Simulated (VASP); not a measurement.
# GePd (P6_3/mmc) in VASP: single point with r2SCAN

Aim: the single point of GePd with r2SCAN.

Everything below comes from runs of VASP 6.6.1. Logs are shortened: lines on timing, memory, paths and dates and some standing lists are left out, and cuts for length are marked.

## (1) The structure

It takes space group P6_3/mmc (No. 194, hexagonal). The conventional cell has a = 3.747 Å, b = 3.747 Å, c = 5.140 Å, α = 90.00°, β = 90.00°, γ = 120.00°. Ge (site symmetry -6m2) is surrounded by 6 Pd at 2.52 Å. Pd (site symmetry -3m) has 6 Ge at 2.52 Å and 2 Pd at 2.57 Å as nearest neighbours.

The cell was built by a generator and needn't be a form met in nature.

## (2) Single point, r2SCAN

POSCAR

```
GePd
1.0
    1.8734332100      3.2448788500      0.0000000000
   -1.8734332100      3.2448788500      0.0000000000
    0.0000000000      0.0000000000      5.1404150600
Ge Pd
2 2
Direct
    0.3333000000      0.3334000000      0.2500000000
    0.6666000000      0.6667000000      0.7500000000
    0.0000000000      0.0000000000      0.0000000000
    0.0000000000      0.0000000000      0.5000000000
```

INCAR.step1

```
PREC     = Accurate       # precision mode
ENCUT    = 520            # plane-wave cutoff, eV
ISMEAR   = 1              # smearing method
SIGMA    = 0.2771         # smearing width, eV
LREAL    = False          # projectors in reciprocal space
LASPH    = True           # aspherical terms in the spheres
NELM     = 100            # most SCF steps
NBANDS   = 32             # bands
GGA      = PE             # functional
ALGO     = Normal         # electronic algorithm
EDIFF    = 1E-4           # SCF threshold, eV
LWAVE    = True           # write WAVECAR
LCHARG   = False          # write CHGCAR
```

INCAR.step2

```
PREC     = Accurate       # precision mode
ENCUT    = 520            # plane-wave cutoff, eV
EDIFF    = 1E-6           # SCF threshold, eV
ISMEAR   = 1              # smearing method
SIGMA    = 0.2771         # smearing width, eV
LREAL    = False          # projectors in reciprocal space
LASPH    = True           # aspherical terms in the spheres
NELM     = 100            # most SCF steps
ALGO     = Normal         # electronic algorithm
ISIF     = 2              # what is computed and relaxed
LWAVE    = False          # write WAVECAR
LCHARG   = True           # write CHGCAR
METAGGA  = R2SCAN         # meta-GGA
LMIXTAU  = True         
LELF     = True           # ELF
LVHAR    = True         
NBANDS   = 32             # bands
ISTART   = 1
```

KPOINTS

```
regular mesh
0
Gamma
  10 10 7
```

Potentials or basis: VASP PAW PBE potentials, release 64 (Ge_d, Pd).

The run is started by

```sh
> cat potpaw_PBE.64/Ge_d/POTCAR potpaw_PBE.64/Pd/POTCAR > POTCAR
> cp INCAR.step1 INCAR
> mpirun -np 1 vasp_std > vasp.out
> cp INCAR.step2 INCAR
> mpirun -np 1 vasp_std > vasp.out
```

OUTCAR:

```text
PREC = Accurate
   ENCUT = 520
   EDIFF = 1E-6
   ISMEAR = 1
   LREAL = False
   LASPH = True
   NELM = 100
   ISIF = 2
   METAGGA = R2SCAN
   ISTART = 1

 ion  position               nearest neighbor table
   1  0.333  0.333  0.250-   3 2.52   4 2.52   3 2.52   4 2.52   3 2.52   4 2.52
   2  0.667  0.667  0.750-   3 2.52   4 2.52   3 2.52   4 2.52   3 2.52   4 2.52
   3  0.000  0.000  0.000-   2 2.52   1 2.52   2 2.52   1 2.52   2 2.52   1 2.52   4 2.57   4 2.57

   4  0.000  0.000  0.500-   2 2.52   1 2.52   2 2.52   1 2.52   2 2.52   1 2.52   3 2.57   3 2.57

  LATTYP: Found a hexagonal cell.
 ALAT       =     3.7468641213
 C/A-ratio  =     1.3719245998

  Lattice vectors:

 A1 = (   1.8734332100,  -3.2448788500,   0.0000000000)
 A2 = (   1.8734332100,   3.2448788500,   0.0000000000)
 A3 = (   0.0000000000,   0.0000000000,   5.1404150600)

Analysis of symmetry for initial positions (statically):
=====================================================================
 Subroutine PRICEL returns:
 Original cell was already a primitive cell.

 Routine SETGRP: Setting up the symmetry group for a
 hexagonal supercell.

 Subroutine GETGRP returns: Found  4 space group operations
 (whereof  2 operations were pure point group operations)
 out of a pool of 24 trial point group operations.

The static configuration has the point symmetry C_2 .
 The point group associated with its full space group is C_2v.

Analysis of symmetry for dynamics (positions and initial velocities):
=====================================================================
 Subroutine PRICEL returns:
 Original cell was already a primitive cell.

 Routine SETGRP: Setting up the symmetry group for a
 hexagonal supercell.

 Subroutine GETGRP returns: Found  4 space group operations
 (whereof  2 operations were pure point group operations)
 out of a pool of 24 trial point group operations.

The dynamic configuration has the point symmetry C_2 .
 The point group associated with its full space group is C_2v.

 Subroutine INISYM returns: Found  4 space group operations
 (whereof  2 operations are pure point group operations),
 and found     1 'primitive' translations

----------------------------------------------------------------------------------------

                                     Primitive cell

  volume of cell :      62.4978

  direct lattice vectors                    reciprocal lattice vectors
     1.873433210  3.244878850  0.000000000     0.266889685  0.154088958  0.000000000
    -1.873433210  3.244878850  0.000000000    -0.266889685  0.154088958  0.000000000
     0.000000000  0.000000000  5.140415060     0.000000000  0.000000000  0.194536820

  length of vectors
     3.746864121  3.746864121  5.140415060     0.308177726  0.308177726  0.194536820

  position of ions in fractional coordinates (direct lattice)
     0.333300000  0.333400000  0.250000000
     0.666600000  0.666700000  0.750000000
     0.000000000  0.000000000  0.000000000
     0.000000000  0.000000000  0.500000000

  ion indices of the primitive-cell ions
   primitive index   ion index
                 1           1
                 2           2
                 3           3
                 4           4

----------------------------------------------------------------------------------------

 KPOINTS: regular mesh

Automatic generation of k-mesh.
 Grid dimensions read from file:
 generate k-points for:   10   10    7

 Generating k-lattice:

  Cartesian coordinates                     Fractional coordinates (reciprocal lattice)
     0.026688969  0.015408896  0.000000000     0.100000000 -0.000000000  0.000000000
    -0.026688969  0.015408896  0.000000000    -0.000000000  0.100000000  0.000000000
     0.000000000  0.000000000  0.027790974     0.000000000  0.000000000  0.142857143

  Length of vectors
     0.030817773  0.030817773  0.027790974

  Shift w.r.t. Gamma in fractional coordinates (k-lattice)
     0.000000000  0.000000000  0.000000000

 Subroutine IBZKPT returns following result:
 ===========================================

 Found    124 irreducible k-points:

 Following reciprocal coordinates:
            Coordinates               Weight
  0.000000  0.000000  0.000000      1.000000
  0.100000  0.000000  0.000000      4.000000
  0.100000  0.100000  0.000000      2.000000
  0.200000  0.000000  0.000000      4.000000
  0.200000  0.200000  0.000000      2.000000
  0.300000  0.000000  0.000000      4.000000
[... 16 lines left out ...]
  0.400000  0.200000  0.000000      4.000000
 -0.200000  0.200000  0.000000      2.000000
 [... further k-points ...]
   k-points           NKPTS =    124   k-points in BZ     NKDIM =    124   number of bands    NBANDS=     32
   number of dos      NEDOS =    301   number of ions     NIONS =      4
   total plane-waves  NPLWV =  31360
   dimension x,y,z NGX =    28 NGY =   28 NGZ =   40
   dimension x,y,z NGXF=    56 NGYF=   56 NGZF=   80
   ions per type =               2   2
   NGX,Y,Z   is equivalent  to a cutoff of  12.42, 12.42, 12.94 a.u.
   NGXF,Y,Z  is equivalent  to a cutoff of  24.85, 24.85, 25.87 a.u.
 SYSTEM =  unknown system
   PREC   = accura    normal or accurate (medium, high low for compatibility)
   ISTART =      1    job   : 0-new  1-cont  2-samecut
   ICHARG =      0    charge: 1-file 2-atom 10-const
   ISPIN  =      1    spin polarized calculation?
   LNONCOLLINEAR =      F non collinear calculations
   LSORBIT =      F    spin-orbit coupling
   LASPH  =      T    aspherical Exc in radial PAW
   ENCUT  =  520.0 eV  38.22 Ry    6.18 a.u.   6.97  6.97  9.56*2*pi/ulx,y,z
   NELM   =    100;   NELMIN=  2; NELMDL=  0     # of ELM steps
   EDIFF  = 0.1E-05   stopping-criterion for ELM
   LREAL  =      F    real-space projection
   EDIFFG = 0.1E-04   stopping-criterion for IOM
   NSW    =      0    number of steps for IOM
   IBRION =     -1    ionic relax: 0-MD 1-quasi-New 2-CG
   NFREE  =      0    steps in history (QN), initial steepest desc. (CG)
   ISIF   =      2    stress and relaxation
   ISYM   =      2    0-nonsym 1-usesym 2-fastsym
   POTIM  = 0.5000    time-step for ionic-motion
   TEBEG  =    0.0;   TEEND  =   0.0 temperature during run
   PSTRESS=    0.0 pullay stress
   NELECT =      48.0000    total number of electrons
   NUPDOWN=      -1.0000    fix difference up-down
   EMIN   =  10.00;   EMAX   =-10.00  energy-range for DOS
   EFERMI =   0.00;   METHOD = LEGACY
   ISMEAR =     1;   SIGMA  =   0.28  broadening in eV -4-tet -1-fermi 0-gaus
   EFERMI_NEDOS =   21; number of points for ismear=-14 and -15
   IALGO  =     38    algorithm
   IMIX   =      4    mixing-type and parameters
     AMIX     =   0.40;   BMIX     =  1.00
     AMIX_MAG =   1.60;   BMIX_MAG =  1.00
  volume/ion in A,a.u.               =      15.62       105.44
  Fermi-wavevector in a.u.,A,eV,Ry     =   1.499225  2.833125 30.581502  2.247677
  Thomas-Fermi vector in A             =   2.610883
   LORBIT       =      0    0 simple, 1 ext, 2 COOP (PROOUT), +10 PAW based schemes
   METAGGA = R2SCAN    functional components
   LHFCALC =     F    Hartree Fock is set to
   AEXX    =    0.0000 exact exchange contribution
   IVDW    =     0    specifies the selected vdW correction
   LEPSILON=     F    determine dielectric tensor
   LRPA    =     F    only Hartree local field effects (RPA)
 non-spin polarized calculation
 Methfessel and Paxton  Order N= 1 SIGMA  =   0.28
  energy-cutoff  :      520.00
  volume of cell :       62.50
 maximum number of plane-waves:      1702
   NGX = 13   NGY = 13   NGZ = 19

 number of electron      48.0000005 magnetization

 Free energy of the ion-electron system (eV)
  ---------------------------------------------------
  ext. energy  EPLUGINS =         0.00000000
  ---------------------------------------------------
  free energy    TOTEN  =       -74.67251434 eV

  energy without entropy =      -74.67007806  energy(sigma->0) =      -74.67170225

 E-fermi :   9.2827     XC(G=0): -13.5371

 val. band max:        9.2406550804   @ k =   0.3000   0.3000   0.0000
 cond. band min:       9.2857935568   @ k =   0.2000   0.3000   0.1429
 fundamental gap:      0.0451384764
 Fermi energy:         9.2826792393

 k-point     1 :       0.0000    0.0000    0.0000
  band No.  band energies     occupation
      1     -16.3194      2.00000
      2     -16.3194      2.00000
      3     -16.2887      2.00000
      4     -16.2843      2.00000
      5     -16.2793      2.00000
      6     -16.2793      2.00000
[... 24 lines left out ...]
     31      17.3184      0.00000
     32      18.5421      0.00000

 k-point     2 :       0.1000    0.0000    0.0000
  band No.  band energies     occupation
      1     -16.3186      2.00000
      2     -16.3173      2.00000
      3     -16.2898      2.00000
      4     -16.2844      2.00000
      5     -16.2777      2.00000
      6     -16.2774      2.00000
[... 24 lines left out ...]
     31      17.9884      0.00000
     32      19.2626      0.00000

 k-point     3 :       0.1000    0.1000    0.0000
  band No.  band energies     occupation
      1     -16.3187      2.00000
      2     -16.3173      2.00000
      3     -16.2898      2.00000
      4     -16.2844      2.00000
      5     -16.2777      2.00000
      6     -16.2774      2.00000
[... 24 lines left out ...]
     31      17.9890      0.00000
     32      19.2624      0.00000

 k-point     4 :       0.2000    0.0000    0.0000
  band No.  band energies     occupation
      1     -16.3167      2.00000
      2     -16.3126      2.00000
      3     -16.2913      2.00000
      4     -16.2845      2.00000
      5     -16.2832      2.00000
      6     -16.2765      2.00000
[... 24 lines left out ...]
     31      18.7411      0.00000
     32      19.0961      0.00000

 k-point     5 :       0.2000    0.2000    0.0000
  band No.  band energies     occupation
      1     -16.3167      2.00000
      2     -16.3126      2.00000
      3     -16.2913      2.00000
      4     -16.2845      2.00000
      5     -16.2832      2.00000
      6     -16.2765      2.00000
[... 584 lines left out ...]
     31      17.8868      0.00000
     32      20.0118      0.00000

 k-point    22 :      -0.1000    0.4000    0.0000
  band No.  band energies     occupation
      1     -16.3178      2.00000
      2     -16.3064      2.00000
      3     -16.2950      2.00000
      4     -16.2886      2.00000
      5     -16.2804      2.00000
      6     -16.2767      2.00000
[... 24 lines left out ...]
     31      17.8866      0.00000
     32      20.0112      0.00000

 k-point    23 :       0.4000    0.2000    0.0000
  band No.  band energies     occupation
      1     -16.3184      2.00000
      2     -16.3033      2.00000
      3     -16.2923      2.00000
      4     -16.2896      2.00000
      5     -16.2859      2.00000
      6     -16.2754      2.00000
[... 24 lines left out ...]
     31      17.9793      0.00000
     32      19.2900      0.00000

 k-point    24 :      -0.2000    0.2000    0.0000
  band No.  band energies     occupation
      1     -16.3184      2.00000
      2     -16.3033      2.00000
      3     -16.2924      2.00000
      4     -16.2896      2.00000
      5     -16.2859      2.00000
      6     -16.2754      2.00000
[... 24 lines left out ...]
     31      17.9792      0.00000
     32      19.2894      0.00000

 [... further k-points ...]
[... 5 lines left out ...]
  --------------------------------------------------------------------------------------
  -------------------------------------------------------------------------------------
  Total        4.2873778      4.2817735      8.3504245      0.0000000      0.0000000      0.0000000
  in kB      109.9100610    109.7663922    214.0692334      0.0000000      0.0000000      0.0000000
  external PRESSURE =     144.5818956 kB  Pullay stress =       0.0000000 kB

 VOLUME and BASIS-vectors are now :
 -----------------------------------------------------------------------------
  energy-cutoff  :      520.00
  volume of cell :       62.50
      direct lattice vectors                 reciprocal lattice vectors
     1.873433210  3.244878850  0.000000000     0.266889685  0.154088958  0.000000000
    -1.873433210  3.244878850  0.000000000    -0.266889685  0.154088958  0.000000000
     0.000000000  0.000000000  5.140415060     0.000000000  0.000000000  0.194536820

 POSITION                                       TOTAL-FORCE (eV/Angst)
 -----------------------------------------------------------------------------------
     -0.00019      2.16336      1.28510         0.001577     -0.001031      0.000000
     -0.00019      4.32640      3.85531         0.001577      0.001031     -0.000000
      0.00000      0.00000      0.00000        -0.001577      0.000000      0.000000
      0.00000      0.00000      2.57021        -0.001577      0.000000      0.000000
 -----------------------------------------------------------------------------------
    total drift:                               -0.000065     -0.000000     -0.000000

  FREE ENERGIE OF THE ION-ELECTRON SYSTEM (eV)
  ---------------------------------------------------
  free  energy   TOTEN  =       -74.6725143417 eV

  energy  without entropy=      -74.6700780602  energy(sigma->0) =      -74.67170225
```

It took 8.5 min on 1 thread of Intel Xeon Platinum 8488C (Sapphire Rapids), shared host; peak memory 0.33 GiB.

Results:

```yaml
Free_energy: -74.6725 eV
Pressure: 14.5 GPa
Band_gap_on_the_k_mesh: none (metal or under the smearing width)
```

Stress tensor (GPa, compression positive):
```
10.99  0.00  0.00
 0.00 10.98  0.00
 0.00  0.00 21.41
```

Caveat: the PAW data sets were made with another functional, which shifts forces and pressure a little.
